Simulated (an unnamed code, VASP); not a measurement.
# Cross-check of TiTeSe between VASP and the unnamed code

One calculation is typed for both programs; each brings its own data sets. How far apart do they land? The cell is taken from a series of runs on this material, whose earlier steps may have relaxed, scaled, displaced or heated it; both programs get it as it stands.

Program: the unnamed code. Level of theory: plane waves, with VASP 6.6.1 beside it; LDA. Results are calculated unless marked as measured.

### Step 1. The structure

The cell holds 3 atoms: 1 Ti, 1 Se and 1 Te. Cell: a = 3.535 Å, b = 3.535 Å, c = 30.000 Å, α = 90.0°, β = 90.0°, γ = 120.0°. Vacuum lies along c.

### Step 2. VASP: zone-centre phonons, LDA

Second derivatives magnify differences that forces hide, and they need a tight electronic threshold.

Lines of VASP's logs that name or quote its potential files are left out.

INCAR reads:

```
SYSTEM = TiTeSe
PREC = Accurate
ENCUT = 500
EDIFF = 1E-08
NELM = 120
ISMEAR = 1
SIGMA = 0.15
LREAL = .FALSE.
ALGO = Normal
GGA = PW92
NBANDS = 18
LASPH = .TRUE.
LORBIT = 11
LWAVE = .FALSE.
LCHARG = .FALSE.
ISIF = 2
IBRION = 8
GGA_COMPAT = .FALSE.
NELMDL = -8
KPAR = 2
```

POSCAR reads:

```
TiTeSe
1.0
    3.5348494999      0.0000000000      0.0000000000
   -1.7674247499      3.0612694655      0.0000000000
    0.0000000000      0.0000000000     30.0000000000
Ti Se Te
1 1 1
Direct
    0.0000000000      0.0000000000      0.3369655942
    0.3333333333      0.6666666667      0.3841531630
    0.6666666667      0.3333333333      0.2755479094
```

KPOINTS reads:

```
Automatic mesh
0
Gamma
18 18 1
0 0 0
```

The projector-augmented-wave data sets are Ti_sv, Se and Te (LDA family, release 64).

On the command line:

```console
> mpirun -np 2 vasp_std
```

Numbers of over 12 decimals in the logs are rounded to 6 here.

What it wrote:

```text
[banner, memory and clock lines left out]
running    2 mpi-ranks, on    1 nodes
 distrk:  each k-point on    1 cores,    2 groups
 distr:  one band on    1 cores,    1 groups

 POSCAR found type information on POSCAR TiSeTe
 POSCAR found :  3 types and       3 ions
|                                                                             |
|               ----> ADVICE to this user running VASP <----                  |
|                                                                             |
|     You enforced a specific xc type in the INCAR file but a different       |
|     [... a line on the potential file left out ...]
|     I HOPE YOU KNOW WHAT YOU ARE DOING!                                     |
|                                                                             |

 LDA part: xc-table for (Slater(with rela. corr.)+PW92), standard interpolation
 POSCAR, INCAR and KPOINTS ok, starting setup
 FFT: planning ... GRIDC
 FFT: planning ... GRID_SOFT
 FFT: planning ... GRID
 WAVECAR not read
 entering main loop
       N       E                     dE             d eps       ncg     rms          rms(c)
DAV:   1     0.157584544025E+03    0.15758E+03   -0.10243E+04  1628   0.956E+02
DAV:   2     0.755203918039E+00   -0.15683E+03   -0.15431E+03  1746   0.229E+02
DAV:   3    -0.203112397961E+02   -0.21066E+02   -0.20983E+02  2394   0.774E+01
DAV:   4    -0.213539923925E+02   -0.10428E+01   -0.10382E+01  1826   0.171E+01
DAV:   5    -0.214478652907E+02   -0.93873E-01   -0.93832E-01  2126   0.410E+00
DAV:   6    -0.214486594920E+02   -0.79420E-03   -0.79414E-03  1840   0.493E-01
DAV:   7    -0.214486877530E+02   -0.28261E-04   -0.28260E-04  2112   0.780E-02
DAV:   8    -0.214486879607E+02   -0.20767E-06   -0.20739E-06  1856   0.792E-03    0.127E+01
DAV:   9    -0.207409391122E+02    0.70775E+00   -0.30444E+01  1654   0.399E+01    0.113E+01
DAV:  10    -0.196105760548E+02    0.11304E+01   -0.25628E+01  1824   0.343E+01    0.579E+00
DAV:  11    -0.191732592052E+02    0.43732E+00   -0.16566E+00  1522   0.980E+00    0.189E+00
DAV:  12    -0.191569879024E+02    0.16271E-01   -0.43706E-01  1944   0.429E+00    0.124E+00
DAV:  13    -0.191442652443E+02    0.12723E-01   -0.98671E-02  1700   0.259E+00    0.487E-01
DAV:  14    -0.191437050286E+02    0.56022E-03   -0.77476E-03  1482   0.734E-01    0.224E-01
[...]
DAV:  26    -0.191447594704E+02   -0.81936E-05   -0.49518E-07  1480   0.397E-03    0.881E-04
DAV:  27    -0.191447603473E+02   -0.87694E-06   -0.16416E-08  1566   0.870E-04    0.743E-04
DAV:  28    -0.191447616829E+02   -0.13355E-05   -0.22292E-08  1384   0.857E-04    0.345E-04
DAV:  29    -0.191447626020E+02   -0.91914E-06   -0.20864E-08  1460   0.675E-04    0.171E-04
DAV:  30    -0.191447628006E+02   -0.19865E-06   -0.11426E-09  1252   0.242E-04    0.119E-04
DAV:  31    -0.191447628730E+02   -0.72325E-07    0.81928E-11  1140   0.125E-04    0.638E-05
DAV:  32    -0.191447629037E+02   -0.30775E-07    0.45543E-10  1036   0.809E-05    0.326E-05
DAV:  33    -0.191447629126E+02   -0.88394E-08    0.60116E-10   856   0.391E-05
   1 F= -.19144763E+02 E0= -.19144883E+02  d E =0.358935E-03
 Linear response reoptimize wavefunctions to high precision
DAV:   1    -0.191447629154E+02   -0.28353E-08    0.62276E-10  1122   0.257E-05
DAV:   2    -0.191447629154E+02    0.30923E-10    0.63394E-10   840   0.108E-05
 Linear response DOF=           6
 Linear response progress:
  Degree of freedom:   1/  6
       N       E                     dE             d eps       ncg     rms          rms(c)
RMM:   1    -0.705028470486E+00   -0.70503E+00    0.14636E+01  5906   0.129E+02
RMM:   2    -0.667370243643E+00    0.37658E-01   -0.42274E-01 10391   0.522E+00    0.210E-01
RMM:   3    -0.664973651852E+00    0.23966E-02   -0.24839E-02 11741   0.112E+00    0.103E-01
[...]
RMM:  11    -0.727539977463E+00    0.53788E-05   -0.25075E-06  3453   0.330E-03    0.154E-04
RMM:  12    -0.727541434897E+00   -0.14574E-05   -0.16079E-06  3337   0.210E-03    0.114E-04
RMM:  13    -0.727542476493E+00   -0.10416E-05   -0.15677E-06  3128   0.162E-03    0.171E-04
RMM:  14    -0.727539771218E+00    0.27053E-05   -0.12444E-06  3246   0.117E-03    0.918E-05
RMM:  15    -0.727541965666E+00   -0.21944E-05   -0.12391E-06  3225   0.905E-04    0.424E-05
RMM:  16    -0.727543197010E+00   -0.12313E-05   -0.10682E-06  3219   0.746E-04    0.338E-05
RMM:  17    -0.727541922945E+00    0.12741E-05   -0.65419E-07  3249   0.632E-04    0.359E-05
RMM:  18    -0.727542258750E+00   -0.33580E-06   -0.10175E-06  3111   0.559E-04    0.116E-05
RMM:  19    -0.727542520000E+00   -0.26125E-06   -0.96540E-07  3318   0.475E-04    0.584E-06
RMM:  20    -0.727542533095E+00   -0.13094E-07   -0.85486E-07  3469   0.420E-04    0.924E-06
RMM:  21    -0.727542558876E+00   -0.25781E-07   -0.76195E-07  3528   0.379E-04    0.167E-05
RMM:  22    -0.727542696226E+00   -0.13735E-06   -0.66581E-07  2988   0.359E-04    0.170E-05
RMM:  23    -0.727542670828E+00    0.25398E-07   -0.60351E-07  3127   0.328E-04    0.209E-05
RMM:  24    -0.727542660035E+00    0.10792E-07   -0.54619E-07  3326   0.304E-04    0.252E-05
[...]
RMM:  28    -0.727542649162E+00   -0.90118E-08   -0.35485E-07  2764   0.235E-04    0.398E-05
RMM:  29    -0.727542656640E+00   -0.74783E-08   -0.31855E-07  1948   0.220E-04    0.445E-05
[...]
RMM:   9    -0.776045483205E-01   -0.13307E-05    0.53890E-07 15416   0.235E-03    0.358E-04
RMM:  10    -0.776047725023E-01   -0.22418E-06    0.37463E-07 15765   0.120E-03    0.178E-04
RMM:  11    -0.776049990927E-01   -0.22659E-06    0.82888E-08 15751   0.619E-04    0.607E-05
RMM:  12    -0.776049356141E-01    0.63479E-07    0.10755E-07 15943   0.339E-04    0.156E-05
RMM:  13    -0.776049242856E-01    0.11328E-07   -0.83210E-08 15820   0.187E-04    0.894E-06
RMM:  14    -0.776049317757E-01   -0.74901E-08   -0.38468E-08 15814   0.108E-04    0.961E-06
 first order change of Fermi-energy   0.24016E-03
 force on displaced ion       2 direction 1 :  -5.076  -0.002   0.001
 Linear response progress:
  Degree of freedom:   4/  6
       N       E                     dE             d eps       ncg     rms          rms(c)
RMM:   1    -0.127695299478E+00   -0.12770E+00    0.23306E-02  3196   0.161E+00
RMM:   2    -0.122970156491E+00    0.47251E-02   -0.49374E-03  2727   0.376E-01    0.149E-01
RMM:   3    -0.123227262378E+00   -0.25711E-03   -0.14363E-03  2477   0.277E-01    0.159E-01
RMM:   4    -0.122964845134E+00    0.26242E-03   -0.51853E-04  2545   0.192E-01    0.618E-02
RMM:   5    -0.123086965694E+00   -0.12212E-03   -0.26100E-04  3117   0.777E-02    0.172E-02
RMM:   6    -0.123092636202E+00   -0.56705E-05   -0.60725E-05  3267   0.373E-02    0.140E-02
RMM:   7    -0.123075432823E+00    0.17203E-04   -0.11421E-05  2960   0.202E-02    0.444E-03
RMM:   8    -0.123072270509E+00    0.31623E-05   -0.36811E-06  3258   0.945E-03    0.141E-03
RMM:   9    -0.123072758843E+00   -0.48833E-06    0.49582E-07  3430   0.405E-03    0.118E-03
RMM:  10    -0.123072595187E+00    0.16366E-06   -0.55003E-07  2983   0.299E-03    0.854E-04
RMM:  11    -0.123073054449E+00   -0.45926E-06    0.82983E-07  3230   0.150E-03    0.117E-04
RMM:  12    -0.123072801851E+00    0.25260E-06    0.29112E-07  3192   0.760E-04    0.161E-04
RMM:  13    -0.123072671152E+00    0.13070E-06    0.80012E-08  3371   0.414E-04    0.115E-04
RMM:  14    -0.123072621430E+00    0.49722E-07    0.43860E-08  3229   0.268E-04    0.291E-05
RMM:  15    -0.123072542166E+00    0.79264E-07    0.58305E-08  3110   0.171E-04    0.223E-05
RMM:  16    -0.123072549740E+00   -0.75742E-08    0.14440E-07  3392   0.903E-05    0.204E-05
RMM:  17    -0.123072557570E+00   -0.78292E-08    0.58384E-08  3399   0.495E-05    0.124E-05
 first order change of Fermi-energy  -0.72237E+00
 force on displaced ion       2 direction 3 :  -0.000  -0.000  -8.490
 Linear response progress:
  Degree of freedom:   5/  6
       N       E                     dE             d eps       ncg     rms          rms(c)
RMM:   1    -0.413329519541E-01   -0.41333E-01   -0.10520E-02 14076   0.963E-01
RMM:   2    -0.390926074400E-01    0.22403E-02   -0.36426E-03 12089   0.311E-01    0.721E-02
RMM:   3    -0.392444001585E-01   -0.15179E-03   -0.77098E-04 13583   0.114E-01    0.381E-02
RMM:   4    -0.392967327601E-01   -0.52333E-04   -0.14165E-04 14631   0.454E-02    0.280E-02
RMM:   5    -0.393810941847E-01   -0.84361E-04   -0.31708E-05 13072   0.281E-02    0.326E-03
RMM:   6    -0.393753854244E-01    0.57088E-05   -0.10916E-05 14441   0.125E-02    0.203E-03
RMM:   7    -0.393741338034E-01    0.12516E-05   -0.21232E-06 14063   0.627E-03    0.156E-03
RMM:   8    -0.393734830229E-01    0.65078E-06   -0.10532E-07 14036   0.329E-03    0.434E-04
RMM:   9    -0.393735275630E-01   -0.44540E-07   -0.92325E-07 15497   0.154E-03    0.177E-04
RMM:  10    -0.393735316055E-01   -0.40426E-08    0.62682E-07 15857   0.728E-04    0.758E-05
RMM:  11    -0.393736344218E-01   -0.10282E-06   -0.10848E-07 15628   0.379E-04    0.217E-05
RMM:  12    -0.393736330119E-01    0.14099E-08    0.34421E-07 15965   0.202E-04    0.132E-05
RMM:  13    -0.393736582558E-01   -0.25244E-07   -0.75902E-08 15690   0.112E-04    0.320E-06
RMM:  14    -0.393736560407E-01    0.22151E-08    0.10339E-07 16032   0.606E-05    0.141E-06
RMM:  15    -0.393736580177E-01   -0.19770E-08   -0.23937E-08 15931   0.338E-05    0.930E-07
 first order change of Fermi-energy   0.29950E-03
 force on displaced ion       3 direction 1 :  -2.774   0.003  -0.001
 Linear response progress:
  Degree of freedom:   6/  6
       N       E                     dE             d eps       ncg     rms          rms(c)
RMM:   1    -0.900297306827E-01   -0.90030E-01    0.21618E-02  3138   0.124E+00
RMM:   2    -0.875192582014E-01    0.25105E-02   -0.49934E-03  2728   0.361E-01    0.122E-01
RMM:   3    -0.876572613408E-01   -0.13800E-03   -0.10306E-03  2682   0.196E-01    0.997E-02
RMM:   4    -0.876354809191E-01    0.21780E-04   -0.39248E-04  2738   0.145E-01    0.622E-02
RMM:   5    -0.876303918725E-01    0.50890E-05   -0.12880E-04  2750   0.744E-02    0.485E-02
RMM:   6    -0.876575794704E-01   -0.27188E-04   -0.57675E-05  2763   0.553E-02    0.109E-02
RMM:   7    -0.876551640183E-01    0.24155E-05   -0.25652E-05  3203   0.272E-02    0.580E-03
RMM:   8    -0.876548542798E-01    0.30974E-06   -0.65418E-06  3366   0.132E-02    0.279E-03
RMM:   9    -0.876555049136E-01   -0.65063E-06   -0.43997E-06  3415   0.580E-03    0.289E-03
RMM:  10    -0.876556572928E-01   -0.15238E-06   -0.20392E-06  3494   0.260E-03    0.308E-03
RMM:  11    -0.876549174493E-01    0.73984E-06   -0.18882E-06  3046   0.249E-03    0.524E-03
RMM:  12    -0.876575029380E-01   -0.25855E-05   -0.11542E-06  2889   0.456E-03    0.460E-04
RMM:  13    -0.876583964663E-01   -0.89353E-06    0.10135E-06  2830   0.192E-03    0.179E-03
RMM:  14    -0.876584090588E-01   -0.12592E-07    0.96987E-08  2921   0.654E-04    0.123E-03
RMM:  15    -0.876583645565E-01    0.44502E-07   -0.28682E-07  3056   0.609E-04    0.641E-04
RMM:  16    -0.876585244841E-01   -0.15993E-06   -0.34722E-07  3002   0.639E-04    0.441E-05
RMM:  17    -0.876586868584E-01   -0.16237E-06   -0.19791E-07  3007   0.583E-04    0.583E-04
RMM:  18    -0.876589046224E-01   -0.21776E-06   -0.19272E-07  3015   0.219E-04    0.486E-04
RMM:  19    -0.876589941398E-01   -0.89517E-07   -0.19101E-07  2916   0.228E-04    0.265E-04
RMM:  20    -0.876590499509E-01   -0.55811E-07   -0.10346E-07  2850   0.189E-04    0.797E-05
RMM:  21    -0.876590748087E-01   -0.24858E-07   -0.11273E-08  2925   0.888E-05    0.809E-06
RMM:  22    -0.876590995721E-01   -0.24763E-07   -0.35800E-08  2978   0.832E-05    0.664E-05
RMM:  23    -0.876591026715E-01   -0.30995E-08   -0.35807E-08  3110   0.241E-05    0.640E-05
 first order change of Fermi-energy  -0.76869E+00
 force on displaced ion       3 direction 3 :  -0.000  -0.000  -8.636
 Linear response finished
```

Parts of OUTCAR (step 2):

```text
ion  position               nearest neighbor table
   1  0.000  0.000  0.337-   2 2.48   2 2.48   2 2.48   3 2.75   3 2.75   3 2.75
   2  0.333  0.667  0.384-   1 2.48   1 2.48   1 2.48
   3  0.667  0.333  0.276-   1 2.75   1 2.75   1 2.75

  LATTYP: Found a hexagonal cell.
 ALAT       =     3.5348494999
 C/A-ratio  =     8.4869242667

 Subroutine GETGRP returns: Found  6 space group operations
 (whereof  6 operations were pure point group operations)

The static configuration has the point symmetry C_3v.

 Found     37 irreducible k-points:

   k-points           NKPTS =     37   k-points in BZ     NKDIM =     37   number of bands    NBANDS=     18

   dimension x,y,z NGX =    28 NGY =   28 NGZ =  224
   dimension x,y,z NGXF=    56 NGYF=   56 NGZF=  448

   ENCUT  =  500.0 eV  36.75 Ry    6.06 a.u.   6.44  6.44 54.70*2*pi/ulx,y,z

   NELECT =      24.0000    total number of electrons

 k-points in reciprocal lattice and weights: Automatic mesh
   0.00000000  0.00000000  0.00000000       0.003
   0.05555556 -0.00000000  0.00000000       0.019
   0.11111111 -0.00000000  0.00000000       0.019
   0.16666667  0.00000000  0.00000000       0.019
   0.22222222  0.00000000  0.00000000       0.019
   0.27777778  0.00000000  0.00000000       0.019
   0.33333333 -0.00000000  0.00000000       0.019
   0.38888889  0.00000000  0.00000000       0.019
   0.44444444  0.00000000  0.00000000       0.019
[...]
0.33333333  0.27777778  0.00000000       0.037
   0.33333333  0.33333333  0.00000000       0.006

 average (electrostatic) potential at core
       1 -84.0049       2 -66.9044       3 -97.5451

  Total        0.0576230      0.0576230      0.0831662      0.0000000      0.0000000      0.0000000
  in kB        0.2843887      0.2843887      0.4104532      0.0000000      0.0000000      0.0000000
  external PRESSURE =       0.3264102 kB  Pullay stress =       0.0000000 kB

  energy-cutoff  :      500.00
  volume of cell :      324.63
      direct lattice vectors                 reciprocal lattice vectors
     3.534849500  0.000000000  0.000000000     0.282897476  0.163330934  0.000000000
    -1.767424750  3.061269466  0.000000000     0.000000000  0.326661867  0.000000000
     0.000000000  0.000000000 30.000000000     0.000000000  0.000000000  0.033333333

 POSITION                                       TOTAL-FORCE (eV/Angst)
 -----------------------------------------------------------------------------------
      0.00000      0.00000     10.10897         0.000000     -0.000000      0.002887
     -0.00000      2.04085     11.52459        -0.000000      0.000000      0.027134
      1.76742      1.02042      8.26644        -0.000000      0.000000     -0.030021
 -----------------------------------------------------------------------------------
    total drift:                                0.000000     -0.000000      0.000310

 Eigenvectors and eigenvalues of the dynamical matrix
 ----------------------------------------------------

   1 f  =    9.697354 THz    60.930272 2PiTHz  323.468911 cm-1    40.105016 meV
             X         Y         Z           dx          dy          dz
      0.000000  0.000000 10.108968     0.000000   -0.000000    0.892963
     -0.000000  2.040846 11.524595     0.000000   -0.000000   -0.371478
      1.767425  1.020423  8.266437    -0.000000    0.000000   -0.254207

   2 f  =    6.248188 THz    39.258523 2PiTHz  208.417119 cm-1    25.840418 meV
             X         Y         Z           dx          dy          dz
      0.000000  0.000000 10.108968     0.400660    0.730657   -0.000000
     -0.000000  2.040846 11.524595    -0.263063   -0.479730   -0.000000
      1.767425  1.020423  8.266437    -0.038068   -0.069422   -0.000000

   3 f  =    6.248188 THz    39.258523 2PiTHz  208.417119 cm-1    25.840418 meV
             X         Y         Z           dx          dy          dz
      0.000000  0.000000 10.108968    -0.730657    0.400660   -0.000000
     -0.000000  2.040846 11.524595     0.479730   -0.263063   -0.000000
      1.767425  1.020423  8.266437     0.069422   -0.038068    0.000000

   4 f  =    4.911317 THz    30.858717 2PiTHz  163.823914 cm-1    20.311568 meV
             X         Y         Z           dx          dy          dz
      0.000000  0.000000 10.108968     0.000000   -0.000000   -0.121419
     -0.000000  2.040846 11.524595     0.000000    0.000000   -0.742590
      1.767425  1.020423  8.266437    -0.000000   -0.000000    0.658649

   5 f  =    3.210864 THz    20.174456 2PiTHz  107.102906 cm-1    13.279062 meV
             X         Y         Z           dx          dy          dz
      0.000000  0.000000 10.108968     0.165196    0.301265   -0.000000
     -0.000000  2.040846 11.524595     0.300388    0.547812   -0.000000
      1.767425  1.020423  8.266437    -0.337116   -0.614793   -0.000000

   6 f  =    3.210864 THz    20.174456 2PiTHz  107.102906 cm-1    13.279062 meV
             X         Y         Z           dx          dy          dz
      0.000000  0.000000 10.108968     0.301265   -0.165196   -0.000000
     -0.000000  2.040846 11.524595     0.547812   -0.300388   -0.000000
      1.767425  1.020423  8.266437    -0.614793    0.337116   -0.000000

   7 f/i=    0.003930 THz     0.024691 2PiTHz    0.131079 cm-1     0.016252 meV
             X         Y         Z           dx          dy          dz
      0.000000  0.000000 10.108968     0.000000    0.000000    0.433445
     -0.000000  2.040846 11.524595     0.000000    0.000000    0.557283
      1.767425  1.020423  8.266437     0.000000    0.000000    0.708210

   8 f/i=    0.004296 THz     0.026995 2PiTHz    0.143313 cm-1     0.017769 meV
             X         Y         Z           dx          dy          dz
      0.000000  0.000000 10.108968    -0.274496    0.334982   -0.000000
     -0.000000  2.040846 11.524595    -0.353080    0.430883   -0.000000
      1.767425  1.020423  8.266437    -0.449123    0.548089   -0.000000

   9 f/i=    0.004296 THz     0.026995 2PiTHz    0.143313 cm-1     0.017769 meV
             X         Y         Z           dx          dy          dz
      0.000000  0.000000 10.108968     0.334982    0.274496   -0.000000
     -0.000000  2.040846 11.524595     0.430883    0.353080   -0.000000
      1.767425  1.020423  8.266437     0.548089    0.449123   -0.000000

 ELASTIC MODULI CONTR FROM IONIC RELAXATION (kBar)
 Direction    XX          YY          ZZ          XY          YZ          ZX
 --------------------------------------------------------------------------------
 XX         -89.5568    -58.9066   -132.5858     -0.0000     42.2927      0.0000
 YY         -58.9066    -89.5568   -132.5858     -0.0000    -42.2927     -0.0000
 ZZ        -132.5858   -132.5858   -259.1872     -0.0000     -0.0000      0.0000
 XY          -0.0000     -0.0000     -0.0000    -15.3251     -0.0000     37.9379
 YZ          42.2927    -42.2927     -0.0000     -0.0000   -129.3390     -0.0000
 ZX           0.0000     -0.0000      0.0000     37.9379     -0.0000    -99.3303
 --------------------------------------------------------------------------------
```

(Part 1 of 2 ends here.)

[Lines on the potential files, build, host, timing and source positions are cut from VASP's logs without a mark.]

[Logs are printed without paths, hosts, clocks, repeated set-up lines and the standing remarks that a program may print on its own settings, such as how far it seeks lower states.]

[Hosts, paths, dates, database ids (printed as entryN), source tags and the programs' standing remarks are cut or masked in the printed files.]

[VASP runs that did not converge can be left out without a line of their own.]
